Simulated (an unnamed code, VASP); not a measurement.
**GaAs in two plane-wave programs**

One calculation is typed for both programs; each brings its own data sets. How far apart do they land? The cell is generated by rule, not measured, and may not be a known phase. The structure shown is the end of the unnamed-code relaxation below.

Main program and level: unnamed code; plane waves, with VASP 6.6.1 beside it; r2SCAN.

## 1. Set-up

Symmetry: I-4m2, No. 119, tetragonal system. Conventional cell: a = 4.059 Å, b = 4.059 Å, c = 5.596 Å, α = 90.00°, β = 90.00°, γ = 90.00°. Nearest to Ga lie 4 As at 2.46 Å. Nearest to As lie 4 Ga at 2.46 Å. Farther neighbours are not listed.

## 2. The unnamed code: relaxation, r2SCAN

The unnamed code runs on its PAW soft_1 files.

This run makes the geometry at which the two programs are then compared.

File input.yaml:

```yaml
crystal:
  lattice:
    - [4.059, 0.0, 0.0]
    - [0.0, 4.059, 0.0]
    - [0.0, 0.0, 5.7567950052]
  atoms:
    - { symbol: Ga, position: [0.0, 0.0, 0.0] }
    - { symbol: As, position: [0.5, 0.0, 0.25] }
    - { symbol: Ga, position: [0.5, 0.5, 0.5] }
    - { symbol: As, position: [0.0, 0.5, 0.75] }
kpoints:
  mp_grid: { grid: [6, 6, 4] }
scf:
  occupations: { method: fixed }
  max_iter: 120
hamiltonian:
  xc: r2scan
  pseudopotentials: { kind: paw, paw: { folder: soft_1 } }
output: {}
relax:
  f_tol: 0.01
  max_steps: 40
  cell: { fix: [a, b, angles] }
```

The run is started by

```sh
dft run input.yaml --threads 4 --pin off --max-ram 10240MiB --backend cpu --events-out ev --progress --plain --runs-dir out
```

Numbers of over 12 decimals in the logs are rounded to 6 here.

Log:

```text
Engine: dft, x86_64-unknown-linux-gnu
Pseudopotentials: kind: paw
Pseudopotential: Ga, paw, valence charge 13, recommended cutoff 500 eV (meta_gga), soft_1/Ga.paw
Pseudopotential: As, paw, valence charge 15, recommended cutoff 500 eV (meta_gga), soft_1/As.paw
Functional definition: r2SCAN
  parameter k0 = 0.174
  parameter k1 = 0.065
  parameter a1 = 4.9479
  exchange = r2scan_x(k0 = k0, k1 = k1, a1 = a1)
  correlation = r2scan_c
Crystal: 4 atoms, lattice volume = 94.846 Å³
Basis set: ecut = 500 eV, 2445 PW (Γ), exchange–correlation on 120×120×180 points (64 copies of the dense FFT grid, shifted against one another)
Bands: 34, of which v1, the nominal top of the filled ones, is band 28 counted from 1 (27 counted from 0)
Symmetry: 16 space group operations
Space group: I-4m2 (ITA 119), of the structure as read, at distance tolerance 4.6e-5 Å
k-points: 30 of 144 (time reversal used)
Non-local potential: Ga, projectors of the file, l = 0: 2, l = 1: 2, l = 2: 3, l = 3: 1
Non-local potential: As, projectors of the file, l = 0: 2, l = 1: 2, l = 2: 3, l = 3: 1
PAW form: soft (Blöchl's): semilocal exchange-correlation on the pseudo side does not see the compensation charge
PAW frozen core: Ga, regenerated for the run's functional (the file was generated under x = pbe(κ = 0.804, μ = 0.219515), c = pbe(β = 0.066725))
PAW frozen core: As, regenerated for the run's functional (the file was generated under x = pbe(κ = 0.804, μ = 0.219515), c = pbe(β = 0.066725))
PAW one-centre angular grid: Ga, 590 points (default); XC on 160 Gauss nodes
PAW one-centre angular grid: As, 590 points (default); XC on 160 Gauss nodes
Initial density: superposition of atomic densities (chi_scale 0.1, normalization cell, long waves kept (reshape's long-wave potential 0.00 eV rms))
Initial wavefunctions: pseudopotential atomic-orbital guess
Functional: x = r2scan, c = r2scan; τ floored in thin density (d = 2e-4 eV/Å³)
iter 1 solved again at ethr=1.96e-3 eV; its pass at ethr=3.10e-3 eV (dr2=1.10e0 eV) is discarded
SCF iter   1: F=—  HF=-17311.504512 eV  |F-HF|=—  |Δ(HF+E_count)|=         —  Δρ=4.76e-2  dr2=1.10e0  dr2_τ=9.17e-3  ethr=1.96e-3  ⟨swp⟩=1.0  Hψ=4844  notcnv=0  defer=57
preconditioner: auto → Resta (q_TF=auto, 2.499 Å⁻¹)  ε∞=3.2  [insulator: Δε(μ)=0.454 eV  Ē_g=15.528 eV  n_scr=28 (ndim 8)  ℏωp=22.9 eV  f_vac=0.005  ε∞_Penn≈3.2]
SCF iter   2: F=—  HF=-17311.505510 eV  |F-HF|=—  |Δ(HF+E_count)|=   9.98e-4  Δρ=2.56e-2  dr2=3.71e-1  dr2_τ=1.67e-3  ethr=1.96e-3  ⟨swp⟩=2.0  Hψ=1036  notcnv=0  defer=112
SCF iter   3: F=—  HF=-17311.519881 eV  |F-HF|=—  |Δ(HF+E_count)|=   1.44e-2  Δρ=5.47e-3  dr2=2.70e-2  dr2_τ=3.58e-4  ethr=6.63e-4  ⟨swp⟩=2.0  Hψ=1578  notcnv=0  defer=109
SCF iter   4: F=—  HF=-17311.495028 eV  |F-HF|=—  |Δ(HF+E_count)|=   2.49e-2  Δρ=2.28e-3  dr2=4.06e-3  dr2_τ=3.04e-5  ethr=4.82e-5  ⟨swp⟩=2.9  Hψ=1609  notcnv=0  defer=90
automatic band count: iteration 4 solves 33 bands in place of 34: the levels show a gap, and the empty bands left out lie too high to hold charge; the band table lists the bands solved (type scf.n_extra_bands for more)
SCF iter   5: F=—  HF=-17311.496865 eV  |F-HF|=—  |Δ(HF+E_count)|=   1.84e-3  Δρ=5.10e-4  dr2=1.81e-4  dr2_τ=6.41e-6  ethr=7.25e-6  ⟨swp⟩=2.8  Hψ=1901  notcnv=0  defer=90
SCF iter   6: F=—  HF=-17311.496595 eV  |F-HF|=—  |Δ(HF+E_count)|=   2.70e-4  Δρ=2.23e-4  dr2=2.26e-5  dr2_τ=6.06e-7  ethr=3.23e-7  ⟨swp⟩=2.0  Hψ=1866  notcnv=0  defer=90
SCF iter   7: F=—  HF=-17311.496615 eV  |F-HF|=—  |Δ(HF+E_count)|=   2.03e-5  Δρ=6.42e-5  dr2=2.98e-6  dr2_τ=4.40e-8  ethr=4.04e-8  ⟨swp⟩=2.0  Hψ=1538  notcnv=0  defer=28
SCF iter   8: F=—  HF=-17311.496619 eV  |F-HF|=—  |Δ(HF+E_count)|=   3.84e-6  Δρ=1.16e-5  dr2=1.11e-7  dr2_τ=1.79e-9  ethr=5.33e-9  ⟨swp⟩=2.0  Hψ=1506  notcnv=0  defer=29
SCF iter   9: F=-17311.496619 eV  HF=-17311.496619 eV  |F-HF|=2.62e-9  |Δ(HF+E_count)|=   8.50e-8  Δρ=2.93e-6  dr2=5.32e-9  dr2_τ=8.30e-11  ethr=1.79e-10  ⟨swp⟩=4.0  Hψ=3548  notcnv=0
SCF 1 converged in 9 iterations: F = -17311.496619 eV  dr2 = 5.32e-9
  greatest PAW one-centre occupation: 0.999 electrons in one spin orbital (limit 2), on the As atom at site 3 (counted from 0), in its partial waves of l = 2
relax step   1: F+E_penalty+E_count = -17311.49661926 eV  Δ(F+E_penalty+E_count) = +0.000e0 eV  max|allowed force component| = 1.339e-17 eV/Å  Δτ_max = 0.0000 Å  P = -2.790 GPa  Ω = 94.846 Å³  fix = [a, b, alpha, beta, gamma]  reactions: a -2.670, b -2.670 GPa  (9 SCF iters, dr2 threshold 1.00e-7 eV, accepted)
[...]
relax step   2: F+E_penalty+E_count = -17311.52263445 eV  Δ(F+E_penalty+E_count) = -2.602e-2 eV  max|allowed force component| = 5.692e-18 eV/Å  Δτ_max = 0.0000 Å  P = -0.917 GPa  Ω = 92.100 Å³  energy of the carried Pulay correction = +6.666e-4 eV  fix = [a, b, alpha, beta, gamma]  reactions: a -1.430, b -1.430 GPa  (7 SCF iters, dr2 threshold 4.00e-7 eV, accepted)
[...]
relax step   3: F+E_penalty+E_count = -17311.52264236 eV  Δ(F+E_penalty+E_count) = -7.901e-6 eV  max|allowed force component| = 3.632e-18 eV/Å  Δτ_max = 0.0000 Å  P = -0.987 GPa  Ω = 92.195 Å³  energy of the carried Pulay correction = +6.432e-4 eV  fix = [a, b, alpha, beta, gamma]  reactions: a -1.479, b -1.479 GPa  (5 SCF iters, dr2 threshold 2.96e-8 eV, accepted)
[...]
relax step   4: F+E_penalty+E_count = -17311.52209807 eV  Δ(F+E_penalty+E_count) = +5.443e-4 eV  max|allowed force component| = 3.558e-18 eV/Å  Δτ_max = 0.0000 Å  P = -0.992 GPa  Ω = 92.195 Å³  fix = [a, b, alpha, beta, gamma]  reactions: a -1.482, b -1.482 GPa  stress off target by 1.32e-2 GPa on what of the cell is left free  SCF on the basis re-selected at this cell (its energy is not comparable with the rows above)  (6 SCF iters)
basis re-selected at this cell: Δ(F+E_penalty+E_count) = +5.443e-4 eV, ΔP = -0.005 GPa vs the last step (what re-selecting the basis moved, of the pressure what is left beyond the Pulay correction that the steps carried, after the strain that the cell walked since its last selection, with what the two solves' SCF thresholds leave and, on support functions, any second-order correction that the steps lacked; it is no m [...]
SCF converged after 6 iterations
Free energy (F): -17311.522098 eV
Harris-Foulkes:  -17311.522098 eV  (|F-HF|=3.64e-12)
Internal energy: -17311.522098 eV  (E = F + TS)
E sigma→0 (E₀):  -17311.522098 eV
Fermi energy:    7.506792 eV
--- Per-component energies (eV) ---
  E_band       = -689.657552
  E_kinetic    = 416.819891
  E_local      = -7379.523580  (includes V_loc(G=0)·N_el)
  E_nonlocal   = -968.360338
  E_hartree    = 4294.805415
  E_xc         = -246.660428
  E_vxc        = -271.222162  (∫ρ·V_xc dr)
  E_paw        = -8062.477234  (= ΣΔE_a)
  E_vpaw       = -1091.216870  (= ΣTr[D̂ρ^β])
  E_aug_tail   = 0.000110  (compensation charges beyond the density's cutoff)
  E_vtau       = 14.234552  (kinetic-family band-sum trace: ∫τ·v_τ [+ j·A + Jᵃ·Aᵃ] dr)
  E_ewald      = -5361.905016
  E_core_change = -4.220919  (= ΣΔE_core)
  E_smearing   = -0.000000  (= −TS)
  E_closure    = -0.000000  (closes the sum)
  Σ components = -17311.522098   (vs F -17311.522098, Δ=0.00e0)
--- Forces (eV/Å), atoms counted from 1 ---
  atom   1  Ga     0.00000000     0.00000000    -0.00000000
  atom   2  As     0.00000000     0.00000000     0.00000000
  atom   3  Ga     0.00000000     0.00000000    -0.00000000
  atom   4  As     0.00000000     0.00000000     0.00000000
  max |Σ_I F_I| component: 1.91e-17 eV/Å
--- Stress (GPa, compression-positive) ---
       -1.481953       0.000000       0.000000
        0.000000      -1.481953       0.000000
        0.000000       0.000000      -0.013185
  P = ⅓ Tr σ = -0.9924 GPa (-9.924 kbar)
--- Relaxed structure (3 steps of the walk, 3 accepted, 1 SCFs on fresh bases) ---
  F+E_penalty+E_count = -17311.52209807 eV   max|allowed force component| = 3.558e-18 eV/Å   (the final SCF, on the basis selected at the relaxed cell)
  cell:  # Å, volume = 92.1948 Å³
    - [4.059, 0, 0]
    - [0, 4.059, 0]
    - [0, 0, 5.595876]
  atoms:
    - { symbol: Ga, position: [0, 0, 0] }
    - { symbol: As, position: [0.5, 0, 0.25] }
    - { symbol: Ga, position: [0.5, 0.5, 0.5] }
    - { symbol: As, position: [0, 0.5, 0.750000] }
```

The job ended after 28 s (4 threads of AMD EPYC 7R13 (Zen 3), shared host; peak memory 0.59 GiB).

In the SCF lines HF is the Harris–Foulkes energy and dr2 the Hartree energy of the density residual, in eV; the loop may stop once dr2 is under the threshold and the program's other checks hold. Hψ counts applications of the Hamiltonian.

## 3. VASP: single point, r2SCAN

The same cell, functional and mesh now go to VASP, with its own data sets.

Lines of VASP's logs that name or quote its potential files are left out.

File INCAR:

```
SYSTEM = GaAs
PREC = Accurate
ENCUT = 550
EDIFF = 1E-06
NELM = 120
ISMEAR = 0
SIGMA = 0.01
LREAL = .FALSE.
ALGO = Normal
METAGGA = R2SCAN
LASPH = .TRUE.
NBANDS = 24
LORBIT = 11
LWAVE = .FALSE.
LCHARG = .FALSE.
ISIF = 2
GGA_COMPAT = .FALSE.
EFERMI = MIDGAP
LMIXTAU = .TRUE.
KPAR = 2
```

File POSCAR:

```
GaAs
1.0
    4.0590000000      0.0000000000      0.0000000000
    0.0000000000      4.0590000000      0.0000000000
    0.0000000000      0.0000000000      5.5958764651
Ga As
2 2
Direct
    0.0000000000      0.0000000000      0.0000000000
    0.5000000000      0.5000000000      0.5000000000
    0.5000000000      0.0000000000      0.2500000000
    0.0000000000      0.5000000000      0.7500000000
```

File KPOINTS:

```
Automatic mesh
0
Gamma
6 6 4
0 0 0
```

Potentials, in the order of the species: Ga_d and As (PBE family, release 64).

The run is started by

```sh
mpirun -np 2 vasp_std
```

Log:

```text
[banner, memory and clock lines left out]
running    2 mpi-ranks, on    1 nodes
 distrk:  each k-point on    1 cores,    2 groups
 distr:  one band on    1 cores,    1 groups

 POSCAR found type information on POSCAR GaAs
 POSCAR found :  2 types and       4 ions
|                                                                             |
|               ----> ADVICE to this user running VASP <----                  |
|                                                                             |
|     You enforced a specific xc type in the INCAR file but a different       |
|     [... a line on the potential file left out ...]
|     I HOPE YOU KNOW WHAT YOU ARE DOING!                                     |
|                                                                             |

 LDA part: xc-table for (None), standard interpolation
 POSCAR, INCAR and KPOINTS ok, starting setup
 FFT: planning ... GRIDC
 FFT: planning ... GRID_SOFT
 FFT: planning ... GRID
 WAVECAR not read
 entering main loop
       N       E                     dE             d eps       ncg     rms          rms(c)
DAV:   1     0.202915175228E+03    0.20292E+03   -0.18490E+04  1480   0.223E+03
DAV:   2    -0.312433084639E+02   -0.23416E+03   -0.22742E+03  1576   0.479E+02
DAV:   3    -0.575618593546E+02   -0.26319E+02   -0.26133E+02  1792   0.125E+02
DAV:   4    -0.582495220578E+02   -0.68766E+00   -0.68724E+00  1632   0.224E+01
DAV:   5    -0.582640349741E+02   -0.14513E-01   -0.14505E-01  1784   0.292E+00    0.441E+00
DAV:   6    -0.554367493190E+02    0.28273E+01   -0.12724E+00  1992   0.180E+01    0.252E+00
DAV:   7    -0.531693516664E+02    0.22674E+01   -0.61781E-01  1472   0.672E+00    0.138E+00
DAV:   8    -0.541842355816E+02   -0.10149E+01   -0.90654E-01  1480   0.546E+00    0.612E-01
DAV:   9    -0.539991867258E+02    0.18505E+00   -0.69884E-02  1504   0.241E+00    0.442E-01
DAV:  10    -0.541183596237E+02   -0.11917E+00   -0.33567E-02  1504   0.158E+00    0.246E-01
DAV:  11    -0.540028091404E+02    0.11555E+00   -0.16614E-01  1448   0.286E+00    0.111E-01
DAV:  12    -0.540751272388E+02   -0.72318E-01   -0.24233E-02  1496   0.109E+00    0.149E-01
DAV:  13    -0.540851114579E+02   -0.99842E-02   -0.24957E-03  1632   0.354E-01    0.142E-01
DAV:  14    -0.540757405666E+02    0.93709E-02   -0.23149E-02  1456   0.130E+00    0.750E-02
DAV:  15    -0.540863800381E+02   -0.10639E-01   -0.45664E-03  1504   0.541E-01    0.813E-02
DAV:  16    -0.540888435190E+02   -0.24635E-02   -0.14586E-03  1472   0.272E-01    0.102E-01
DAV:  17    -0.540888908232E+02   -0.47304E-04   -0.37584E-05  1840   0.630E-02    0.874E-02
DAV:  18    -0.540890694607E+02   -0.17864E-03   -0.15941E-04  1496   0.865E-02    0.504E-02
DAV:  19    -0.540890945061E+02   -0.25045E-04   -0.12486E-05  1768   0.281E-02    0.342E-02
DAV:  20    -0.540891256166E+02   -0.31110E-04   -0.16446E-05  1256   0.319E-02    0.122E-02
DAV:  21    -0.540891467543E+02   -0.21138E-04   -0.19084E-05  1512   0.306E-02    0.258E-03
DAV:  22    -0.540891485231E+02   -0.17687E-05   -0.21972E-06  1328   0.122E-02    0.505E-03
DAV:  23    -0.540891497904E+02   -0.12674E-05   -0.26386E-07   784   0.606E-03    0.846E-04
DAV:  24    -0.540891499702E+02   -0.17971E-06   -0.77653E-08   760   0.276E-03
   1 F= -.54089150E+02 E0= -.54089150E+02  d E =0.000000E+00
```

Parts of OUTCAR (step 3):

```text
ion  position               nearest neighbor table
   1  0.000  0.000  0.000-   3 2.46   4 2.46   4 2.46   3 2.46
   2  0.500  0.500  0.500-   3 2.46   4 2.46   3 2.46   4 2.46
   3  0.500  0.000  0.250-   1 2.46   2 2.46   2 2.46   1 2.46
   4  0.000  0.500  0.750-   1 2.46   2 2.46   1 2.46   2 2.46

  LATTYP: Found a simple tetragonal cell.
 ALAT       =     4.0590000000
 C/A-ratio  =     1.3786342609

 Subroutine GETGRP returns: Found  8 space group operations
 (whereof  8 operations were pure point group operations)

The static configuration has the point symmetry D_2d.

 Found     30 irreducible k-points:

   k-points           NKPTS =     30   k-points in BZ     NKDIM =     30   number of bands    NBANDS=     24

   dimension x,y,z NGX =    32 NGY =   32 NGZ =   48
   dimension x,y,z NGXF=    64 NGYF=   64 NGZF=   96

   ENCUT  =  550.0 eV  40.42 Ry    6.36 a.u.   7.76  7.76 10.70*2*pi/ulx,y,z

   NELECT =      36.0000    total number of electrons

 k-points in reciprocal lattice and weights: Automatic mesh
   0.00000000  0.00000000  0.00000000       0.007
   0.16666667  0.00000000  0.00000000       0.028
   0.33333333  0.00000000  0.00000000       0.028
   0.50000000  0.00000000  0.00000000       0.014
   0.16666667  0.16666667  0.00000000       0.028
   0.33333333  0.16666667  0.00000000       0.056
   0.50000000  0.16666667  0.00000000       0.028
   0.33333333  0.33333333  0.00000000       0.028
   0.50000000  0.33333333  0.00000000       0.028
[...]
0.50000000  0.33333333  0.50000000       0.028
   0.50000000  0.50000000  0.50000000       0.007

 average (electrostatic) potential at core
       1 -71.4221       2 -71.4221       3 -55.0859       4 -55.0859

 E-fermi :   3.9553

 k-point     1 :       0.0000    0.0000    0.0000
  band No.  band energies     occupation
    ...
     14       0.6762      2.00000
     15       0.6762      2.00000
     16       3.4440      2.00000
     17       3.4440      2.00000
     18       3.5886      2.00000
     19       4.3221      0.00000
     20       5.1795      0.00000
     21       5.2838      0.00000
     22       7.4824      0.00000
     23       7.5557      0.00000
    ...

 k-point     2 :       0.1667    0.0000    0.0000
  band No.  band energies     occupation
    ...
     14      -0.0249      2.00000
     15       0.8681      2.00000
     16       1.4687      2.00000
     17       2.9051      2.00000
     18       3.3124      2.00000
     19       5.4131      0.00000
     20       5.6350      0.00000
     21       6.8218      0.00000
     22       7.7289      0.00000
     23       7.7672      0.00000
    ...

 k-point     3 :       0.3333    0.0000    0.0000
  band No.  band energies     occupation
    ...
     14      -0.6278      2.00000
     15      -0.4286      2.00000
     16       1.4040      2.00000
     17       1.4998      2.00000
     18       2.8679      2.00000
     19       5.9077      0.00000
     20       6.3099      0.00000
     21       8.4100      0.00000
     22       8.4710      0.00000
     23       9.4669      0.00000
    ...

  Total       -0.7882242     -0.7882242      0.0301354      0.0000000      0.0000000      0.0000000
  in kB      -13.6979034    -13.6979034      0.5236990      0.0000000      0.0000000      0.0000000
  external PRESSURE =      -8.9573693 kB  Pullay stress =       0.0000000 kB

  energy-cutoff  :      550.00
  volume of cell :       92.19
      direct lattice vectors                 reciprocal lattice vectors
     4.059000000  0.000000000  0.000000000     0.246366100  0.000000000  0.000000000
     0.000000000  4.059000000  0.000000000     0.000000000  0.246366100  0.000000000
     0.000000000  0.000000000  5.595876465     0.000000000  0.000000000  0.178703016

 POSITION                                       TOTAL-FORCE (eV/Angst)
 -----------------------------------------------------------------------------------
      0.00000      0.00000      0.00000         0.000000     -0.000000      0.000000
      2.02950      2.02950      2.79794        -0.000000     -0.000000     -0.000000
      2.02950      0.00000      1.39897        -0.000000      0.000000      0.000000
      0.00000      2.02950      4.19691        -0.000000      0.000000      0.000000
 -----------------------------------------------------------------------------------
    total drift:                                0.000000      0.000000     -0.000000

  FREE ENERGIE OF THE ION-ELECTRON SYSTEM (eV)
  ---------------------------------------------------
  free  energy   TOTEN  =       -54.0891499702 eV

  energy  without entropy=      -54.0891499702  energy(sigma->0) =      -54.08914997

 total charge
# of ion       s       p       d       tot
------------------------------------------
    1        0.847   0.776   9.995  11.617
    2        0.847   0.776   9.995  11.617
    3        1.204   1.625   0.031   2.860
    4        1.204   1.625   0.031   2.860
--------------------------------------------------
tot          4.102   4.801  20.052  28.955

[... 3 further parts left out ...]
```

The run ends at a pressure of -0.90 GPa.

## 4. Side by side

Known differences besides the potentials themselves: VASP keeps PBE cores, the unnamed code makes them for the functional; fixed occupations in the unnamed code, narrow Gaussian smearing in VASP; the data sets hold 56 valence electrons in the unnamed code (on its PAW soft_1 files) and 36 in VASP; the cutoff is 500 eV in the unnamed code and 550 eV in VASP; the unnamed code's pressure holds a Pulay correction, VASP's none. Total energies have different zeros and are not compared.

The two programs side by side:

```tsv
quantity	unnamed code	VASP	difference
pressure (GPa)	-0.99	-0.90	-0.10
gap on the k mesh (eV)	0.757	0.734	+0.023
```

A gap on the mesh is an upper bound, since the band edges may lie between its points.

## 5. Outcome

```yaml
difference_in_gap_on_the_k_mesh_single_point_r2scan: 0.023 eV
```

In words: The difference in gap on the k mesh is 0.023 eV (single point, r2SCAN), within the 0.08 eV picked in this series as the mark of a large difference. The data sets hold unlike numbers of valence electrons (56 in the unnamed code and 36 in VASP), so part of the differences may come from the potentials. How closely two codes agree says nothing of how well the functional describes the real material.

[Lines on the potential files, build, host, timing and source positions are cut from VASP's logs without a mark.]

[Logs are printed without paths, hosts, clocks, repeated set-up lines and the standing remarks that a program may print on its own settings, such as how far it seeks lower states.]

[Hosts, paths, dates, database ids (printed as entryN), source tags and the programs' standing remarks are cut or masked in the printed files.]

[VASP runs that did not converge can be left out without a line of their own.]
